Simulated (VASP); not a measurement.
# TaF5 (P1) in VASP: a series of runs

Runs on TaF5. Level: PBE. Tasks: single point.

Everything below comes from runs of VASP 6.6.1. Logs are shortened: lines on timing, memory, paths and dates and some standing lists are left out, and cuts for length are marked.

## Step 1: The cell of the first run

The typed cell holds 12 atoms: a = 3.580 Å, b = 5.752 Å, c = 8.488 Å, α = 90.20°, β = 89.96°, γ = 109.30°.

## Step 2: Single point, PBE

The input, INCAR:

```
SYSTEM = TaF5
ALGO = Normal
EDIFF = 1E-6
ENCUT = 600
GGA = PE
GGA_COMPAT = .False.
ISIF = 2
ISMEAR = -1
LASPH = .True.
LCHARG = .True.
LELF = .True.
LREAL = .False.
LVHAR = .True.
LWAVE = .False.
NBANDS = 58
NELM = 120
PREC = Accurate
SIGMA = 0.15
```

The input, KPOINTS:

```
k-points
0
Gamma
  4 2 1
  0 0 0
```

The input, POSCAR:

```
TaF5
1.0
   -3.5796683200      0.0365798300      0.0011363200
    1.8456222000     -5.4480537100     -0.0102169600
   -0.0026212900      0.0145904100      8.4877227800
Ta F
2 10
Direct
    0.7409290000      0.3438290000      0.3021020000
    0.7775000000      0.3389410000      0.8147690000
    0.7983090000      0.3755650000      0.0429820000
    0.7303000000      0.3130690000      0.5470030000
    0.2136980000      0.2065480000      0.3936060000
    0.3436360000      0.4889540000      0.2113880000
    0.9191690000      0.6521480000      0.7187860000
    0.6079600000      0.0212080000      0.8823520000
    0.6231880000      0.0194750000      0.2202640000
    0.9252470000      0.6681890000      0.3678660000
    0.2217550000      0.2013070000      0.7210660000
    0.3427280000      0.4998930000      0.8833580000
```

Potentials or basis: VASP PAW PBE potentials, release 64 (Ta_pv, F).

Command:

```console
$ cat potpaw_PBE.64/Ta_pv/POTCAR potpaw_PBE.64/F/POTCAR > POTCAR
$ mpirun -np 1 vasp_std > vasp.out
```

OUTCAR:

```text
SYSTEM = TaF5
   EDIFF = 1E-6
   ENCUT = 600
   GGA = PE
   ISIF = 2
   ISMEAR = -1
   LASPH = .True.
   LREAL = .False.
   NELM = 120
   PREC = Accurate

 ion  position               nearest neighbor table
   1  0.741  0.344  0.302-  10 1.85   9 1.90   5 1.95   6 2.03   4 2.09   6 2.18   3 2.21   5 2.23

   2  0.778  0.339  0.815-   8 1.82   7 1.89   3 1.95  12 2.01  11 2.04  12 2.14  11 2.15   4 2.28

   3  0.798  0.376  0.043-   2 1.95   1 2.21
   4  0.730  0.313  0.547-   1 2.09   2 2.28
   5  0.214  0.207  0.394-   1 1.95   1 2.23
   6  0.344  0.489  0.211-   1 2.03   1 2.18
   7  0.919  0.652  0.719-   2 1.89
   8  0.608  0.021  0.882-   2 1.82
   9  0.623  0.019  0.220-   1 1.90
  10  0.925  0.668  0.368-   1 1.85
  11  0.222  0.201  0.721-   2 2.04   2 2.15
  12  0.343  0.500  0.883-   2 2.01   2 2.14

  LATTYP: Found a triclinic cell.
 ALAT       =     5.7521921837
 B/A-ratio  =     0.6223462780
 C/A-ratio  =     1.4755653939
 COS(alpha) =     0.0006438018
 COS(beta)  =     0.0035033830
 COS(gamma) =     0.3305172127

  Lattice vectors:

 A1 = (  -1.8456222000,   5.4480537100,   0.0102169600)
 A2 = (  -3.5796683200,   0.0365798300,   0.0011363200)
 A3 = (  -0.0026212900,   0.0145904100,   8.4877227800)

Analysis of symmetry for initial positions (statically):
=====================================================================
 Subroutine PRICEL returns:
 Original cell was already a primitive cell.

 Routine SETGRP: Setting up the symmetry group for a
 triclinic supercell.

 Subroutine GETGRP returns: Found  1 space group operations
 (whereof  1 operations were pure point group operations)
 out of a pool of  2 trial point group operations.

The static configuration has the point symmetry C_1 .

Analysis of symmetry for dynamics (positions and initial velocities):
=====================================================================
 Subroutine PRICEL returns:
 Original cell was already a primitive cell.

 Routine SETGRP: Setting up the symmetry group for a
 triclinic supercell.

 Subroutine GETGRP returns: Found  1 space group operations
 (whereof  1 operations were pure point group operations)
 out of a pool of  2 trial point group operations.

The dynamic configuration has the point symmetry C_1 .

 Subroutine INISYM returns: Found  1 space group operations
 (whereof  1 operations are pure point group operations),
 and found     1 'primitive' translations

----------------------------------------------------------------------------------------

                                     Primitive cell

  volume of cell :     164.9559

  direct lattice vectors                    reciprocal lattice vectors
    -3.579668320  0.036579830  0.001136320    -0.280325896 -0.094965378  0.000076672
     1.845622200 -5.448053710 -0.010216960    -0.001882096 -0.184189973  0.000316042
    -0.002621290  0.014590410  8.487722780     0.000035264 -0.000209002  0.117817602

  length of vectors
     3.579855396  5.752192184  8.487735725     0.295974724  0.184199860  0.117817792

  position of ions in fractional coordinates (direct lattice)
     0.740929000  0.343829000  0.302102000
     0.777500000  0.338941000  0.814769000
     0.798309000  0.375565000  0.042982000
     0.730300000  0.313069000  0.547003000
     0.213698000  0.206548000  0.393606000
     0.343636000  0.488954000  0.211388000
     0.919169000  0.652148000  0.718786000
     0.607960000  0.021208000  0.882352000
     0.623188000  0.019475000  0.220264000
     0.925247000  0.668189000  0.367866000
     0.221755000  0.201307000  0.721066000
     0.342728000  0.499893000  0.883358000

  ion indices of the primitive-cell ions
   primitive index   ion index
                 1           1
                 2           2
                 3           3
                 4           4
                 5           5
                 6           6
                 7           7
                 8           8
                 9           9
                10          10
                11          11
                12          12

----------------------------------------------------------------------------------------

 KPOINTS: k-points

Automatic generation of k-mesh.
 Grid dimensions read from file:
 generate k-points for:    4    2    1

 Generating k-lattice:

  Cartesian coordinates                     Fractional coordinates (reciprocal lattice)
    -0.070081474 -0.023741345  0.000019168     0.250000000  0.000000000 -0.000000000
    -0.000941048 -0.092094987  0.000158021    -0.000000000  0.500000000  0.000000000
     0.000035264 -0.000209002  0.117817602    -0.000000000  0.000000000  1.000000000

  Length of vectors
     0.073993681  0.092099930  0.117817792

  Shift w.r.t. Gamma in fractional coordinates (k-lattice)
     0.000000000  0.000000000  0.000000000

 Subroutine IBZKPT returns following result:
 ===========================================

 Found      6 irreducible k-points:

 Following reciprocal coordinates:
            Coordinates               Weight
  0.000000  0.000000  0.000000      1.000000
  0.250000 -0.000000 -0.000000      2.000000
  0.500000 -0.000000 -0.000000      1.000000
  0.000000  0.500000  0.000000      1.000000
  0.250000  0.500000  0.000000      2.000000
  0.500000  0.500000  0.000000      1.000000
   k-points           NKPTS =      6   k-points in BZ     NKDIM =      6   number of bands    NBANDS=     58
   number of dos      NEDOS =    301   number of ions     NIONS =     12
   total plane-waves  NPLWV = 100800
   dimension x,y,z NGX =    30 NGY =   48 NGZ =   70
   dimension x,y,z NGXF=    60 NGYF=   96 NGZF=  140
   ions per type =               2  10
   NGX,Y,Z   is equivalent  to a cutoff of  13.93, 13.87, 13.71 a.u.
   NGXF,Y,Z  is equivalent  to a cutoff of  27.86, 27.75, 27.42 a.u.
 SYSTEM =  TaF5
   PREC   = accura    normal or accurate (medium, high low for compatibility)
   ISTART =      0    job   : 0-new  1-cont  2-samecut
   ICHARG =      2    charge: 1-file 2-atom 10-const
   ISPIN  =      1    spin polarized calculation?
   LNONCOLLINEAR =      F non collinear calculations
   LSORBIT =      F    spin-orbit coupling
   LASPH  =      T    aspherical Exc in radial PAW
   ENCUT  =  600.0 eV  44.10 Ry    6.64 a.u.   7.15 11.49 16.95*2*pi/ulx,y,z
   NELM   =    120;   NELMIN=  2; NELMDL= -5     # of ELM steps
   EDIFF  = 0.1E-05   stopping-criterion for ELM
   LREAL  =      F    real-space projection
   EDIFFG = 0.1E-04   stopping-criterion for IOM
   NSW    =      0    number of steps for IOM
   IBRION =     -1    ionic relax: 0-MD 1-quasi-New 2-CG
   NFREE  =      0    steps in history (QN), initial steepest desc. (CG)
   ISIF   =      2    stress and relaxation
   ISYM   =      2    0-nonsym 1-usesym 2-fastsym
   POTIM  = 0.5000    time-step for ionic-motion
   TEBEG  =    0.0;   TEEND  =   0.0 temperature during run
   PSTRESS=    0.0 pullay stress
   NELECT =      92.0000    total number of electrons
   NUPDOWN=      -1.0000    fix difference up-down
   EMIN   =  10.00;   EMAX   =-10.00  energy-range for DOS
   EFERMI =   0.00;   METHOD = LEGACY
   ISMEAR =    -1;   SIGMA  =   0.15  broadening in eV -4-tet -1-fermi 0-gaus
   EFERMI_NEDOS =   21; number of points for ismear=-14 and -15
   IALGO  =     38    algorithm
   IMIX   =      4    mixing-type and parameters
     AMIX     =   0.40;   BMIX     =  1.00
     AMIX_MAG =   1.60;   BMIX_MAG =  1.00
  volume/ion in A,a.u.               =      13.75        92.76
  Fermi-wavevector in a.u.,A,eV,Ry     =   1.347560  2.546519 24.707065  1.815918
  Thomas-Fermi vector in A             =   2.475301
   LORBIT       =      0    0 simple, 1 ext, 2 COOP (PROOUT), +10 PAW based schemes
   GGA     = PE    functional components
   LHFCALC =     F    Hartree Fock is set to
   AEXX    =    0.0000 exact exchange contribution
   IVDW    =     0    specifies the selected vdW correction
   LEPSILON=     F    determine dielectric tensor
   LRPA    =     F    only Hartree local field effects (RPA)
 non-spin polarized calculation
  energy-cutoff  :      600.00
  volume of cell :      164.96
 maximum number of plane-waves:      5517
 NGX is ok and might be reduce to    30
   NGX = 15   NGY = 23   NGZ = 33

 number of electron      92.0000000 magnetization

 Free energy of the ion-electron system (eV)
  ---------------------------------------------------
  ext. energy  EPLUGINS =         0.00000000
  ---------------------------------------------------
  free energy    TOTEN  =       -76.39288415 eV

  energy without entropy =      -76.39287770  energy(sigma->0) =      -76.39288093

 E-fermi :  -0.2730     XC(G=0):  -9.0317

 val. band max:       -2.3393430821   @ k =   0.5000  -0.0000  -0.0000
 cond. band min:       1.7189494406   @ k =   0.5000  -0.0000  -0.0000
 fundamental gap:      4.0582925227
 Fermi energy:        -0.2729946221

 k-point     1 :       0.0000    0.0000    0.0000
  band No.  band energies     occupation
      1     -37.0605      2.00000
      2     -37.0188      2.00000
      3     -36.9372      2.00000
      4     -36.9050      2.00000
      5     -36.8930      2.00000
      6     -36.6921      2.00000
[... 50 lines left out ...]
     57       7.4279      0.00000
     58       8.2118      0.00000

 k-point     2 :       0.2500   -0.0000   -0.0000
  band No.  band energies     occupation
      1     -37.0692      2.00000
      2     -37.0268      2.00000
      3     -37.0063      2.00000
      4     -36.8958      2.00000
      5     -36.8789      2.00000
      6     -36.8097      2.00000
[... 50 lines left out ...]
     57       7.5238      0.00000
     58       8.9050      0.00000

 k-point     3 :       0.5000   -0.0000   -0.0000
  band No.  band energies     occupation
      1     -37.1653      2.00000
      2     -37.0259      2.00000
      3     -36.9931      2.00000
      4     -36.9349      2.00000
      5     -36.8872      2.00000
      6     -36.8516      2.00000
[... 50 lines left out ...]
     57       9.0061      0.00000
     58       9.5503      0.00000

 k-point     4 :       0.0000    0.5000    0.0000
  band No.  band energies     occupation
      1     -37.0612      2.00000
      2     -37.0189      2.00000
      3     -36.9372      2.00000
      4     -36.9059      2.00000
      5     -36.8930      2.00000
      6     -36.6921      2.00000
[... 50 lines left out ...]
     57       7.6296      0.00000
     58       8.1074      0.00000

 k-point     5 :       0.2500    0.5000    0.0000
  band No.  band energies     occupation
      1     -37.0692      2.00000
      2     -37.0273      2.00000
      3     -37.0062      2.00000
      4     -36.8961      2.00000
      5     -36.8789      2.00000
      6     -36.8097      2.00000
[... 50 lines left out ...]
     57       7.8930      0.00000
     58       8.8877      0.00000

 k-point     6 :       0.5000    0.5000    0.0000
  band No.  band energies     occupation
      1     -37.1653      2.00000
      2     -37.0260      2.00000
      3     -36.9931      2.00000
      4     -36.9347      2.00000
      5     -36.8872      2.00000
      6     -36.8516      2.00000
[... 50 lines left out ...]
     57       9.0021      0.00000
     58       9.5406      0.00000

------------------------ aborting loop because EDIFF is reached ----------------------------------------

  FORCE on cell =-STRESS in cart. coord.  units (eV):
  Direction    XX          YY          ZZ          XY          YZ          ZX
  --------------------------------------------------------------------------------------
  -------------------------------------------------------------------------------------
  Total        6.8018667      9.8974317      5.4709635      2.7716026     -1.0070187     -0.7112815
  in kB       66.0648949     96.1313736     53.1381526     26.9199095     -9.7809302     -6.9085061
  external PRESSURE =      71.7781404 kB  Pullay stress =       0.0000000 kB

 VOLUME and BASIS-vectors are now :
 -----------------------------------------------------------------------------
  energy-cutoff  :      600.00
  volume of cell :      164.96
      direct lattice vectors                 reciprocal lattice vectors
    -3.579668320  0.036579830  0.001136320    -0.280325896 -0.094965378  0.000076672
     1.845622200 -5.448053710 -0.010216960    -0.001882096 -0.184189973  0.000316042
    -0.002621290  0.014590410  8.487722780     0.000035264 -0.000209002  0.117817602

 POSITION                                       TOTAL-FORCE (eV/Angst)
 -----------------------------------------------------------------------------------
     -2.01849     -1.84169      2.56149        -0.161860      0.759768      1.622594
     -2.15977     -1.80624      6.91295        -0.052980     -2.011623     -1.854860
     -2.16464     -2.01627      0.36189         0.525527     -0.649869      0.847648
     -2.03786     -1.67092      4.64044        -1.397599      0.445622     -0.872774
     -0.38479     -1.11172      3.33895         1.318218      0.801882     -0.178990
     -0.32823     -2.64819      1.78960        -0.041517      0.011542     -0.612206
     -2.08859     -3.50883      6.09524        -0.052373     -0.480621      0.051220
     -2.13947     -0.08043      7.48963        -0.115779      2.378212      0.255656
     -2.19544     -0.08009      1.87005        -0.014654     -0.219164      0.021358
     -2.07982     -3.60112      3.11657        -0.448965     -1.120355      0.134127
     -0.42416     -1.07810      6.11840         1.172904      0.851075     -0.476959
     -0.30655     -2.69802      7.49298        -0.730922     -0.766469      1.063187
 -----------------------------------------------------------------------------------
    total drift:                                0.001403      0.000173     -0.001628

  FREE ENERGIE OF THE ION-ELECTRON SYSTEM (eV)
  ---------------------------------------------------
  free  energy   TOTEN  =       -76.3928841508 eV

  energy  without entropy=      -76.3928777031  energy(sigma->0) =      -76.39288093
```

Run time: 1.9 min. Hardware: 1 thread of Intel Xeon 8481C, shared host; peak memory 0.31 GiB.

Results:

```yaml
Free_energy: -76.3929 eV
Pressure: 7.2 GPa
Largest_force: 2.737 eV/Å
Band_gap_on_the_k_mesh: 4.06 eV
```

Forces in eV/Å, atoms in the order of the input:
```
Ta  -0.162  0.760  1.623
Ta  -0.053 -2.012 -1.855
F    0.526 -0.650  0.848
F   -1.398  0.446 -0.873
F    1.318  0.802 -0.179
F   -0.042  0.012 -0.612
F   -0.052 -0.481  0.051
F   -0.116  2.378  0.256
F   -0.015 -0.219  0.021
F   -0.449 -1.120  0.134
F    1.173  0.851 -0.477
F   -0.731 -0.766  1.063
```

Stress tensor (GPa, compression positive):
```
 6.61  2.69 -0.69
 2.69  9.61 -0.98
-0.69 -0.98  5.31
```

Caveat: the k points lie up to 0.74 Å⁻¹ apart; spin-orbit coupling is left out, which moves the levels of the heavy elements; forces of over 1 eV/Å act on the atoms, so gaps and moduli don't describe the material at rest. A k mesh can miss the band edges.

## Step 3: Single point, PBE

This run uses another cell than the first one, of 14.03 Å³/atom.

The input, INCAR:

```
SYSTEM = TaF5
  PREC = Accurate
  ENCUT = 600
  EDIFF = 1E-6
  ISMEAR = -1
  SIGMA = 0.15
  LREAL = .FALSE.
  LASPH = .TRUE.
  NELM = 120
  ALGO = Normal
  ISIF = 2
  LWAVE = .FALSE.
  LCHARG = .FALSE.
  GGA = PE
  NBANDS = 58
  GGA_COMPAT = .FALSE.
```

The input, KPOINTS:

```
regular mesh
0
G
  4 2 1
  0 0 0
```

Changes to POSCAR since step 2:

```diff
@@ -2,5 +2,5 @@
 1.0
-   -3.5796683200      0.0365798300      0.0011363200
-    1.8456222000     -5.4480537100     -0.0102169600
-   -0.0026212900      0.0145904100      8.4877227800
+   -3.6038560000      0.0368270000      0.0011440000
+    1.8580930000     -5.4848660000     -0.0102860000
+   -0.0026390000      0.0146890000      8.5450740000
 Ta F
```

Potentials or basis: VASP PAW PBE potentials, release 64 (Ta_pv, F).

Command:

```console
$ cat potpaw_PBE.64/Ta_pv/POTCAR potpaw_PBE.64/F/POTCAR > POTCAR
$ mpirun -np 1 vasp_std > vasp.out
```

It took 97 s on 1 thread of Intel Xeon 8481C, shared host; peak memory 0.32 GiB.

Results (log left out):

```yaml
Free_energy: -76.5192 eV
Pressure: 3.9 GPa
Largest_force: 2.541 eV/Å
Band_gap_on_the_k_mesh: 3.95 eV
```

Forces in eV/Å, atoms in the order of the input:
```
Ta   0.005  0.696  1.686
Ta  -0.043 -1.928 -1.655
F    0.509 -0.594  0.637
F   -1.339  0.412 -0.961
F    1.123  0.607 -0.327
F   -0.111  0.171 -0.453
F   -0.064 -0.070  0.235
F   -0.118  1.836  0.090
F    0.020 -0.602  0.171
F   -0.419 -0.643 -0.017
F    1.071  0.670 -0.316
F   -0.634 -0.554  0.910
```

Stress tensor (GPa, compression positive):
```
 3.58  2.48 -0.64
 2.48  5.73 -1.00
-0.64 -1.00  2.46
```

Levels at points of the mesh, in eV from the valence-band top:
```csv
k point,band 43,band 44,band 45,band 46,band 47,band 48,band 49,band 50
"(0.00, 0.00, 0.00)",-0.81,-0.73,-0.45,-0.14,4.26,4.44,4.64,4.76
"(0.50, 0.00, 0.00)",-0.84,-0.46,-0.28,0.00,3.95,4.16,4.54,4.91
"(0.00, 0.50, 0.00)",-0.85,-0.71,-0.42,-0.13,4.30,4.53,4.68,4.79
"(0.50, 0.50, 0.00)",-0.80,-0.47,-0.26,-0.02,3.96,4.19,4.49,4.92
```

Caveat: the k points lie up to 0.74 Å⁻¹ apart; spin-orbit coupling is left out, which moves the levels of the heavy elements; forces of over 1 eV/Å act on the atoms, so gaps and moduli don't describe the material at rest.
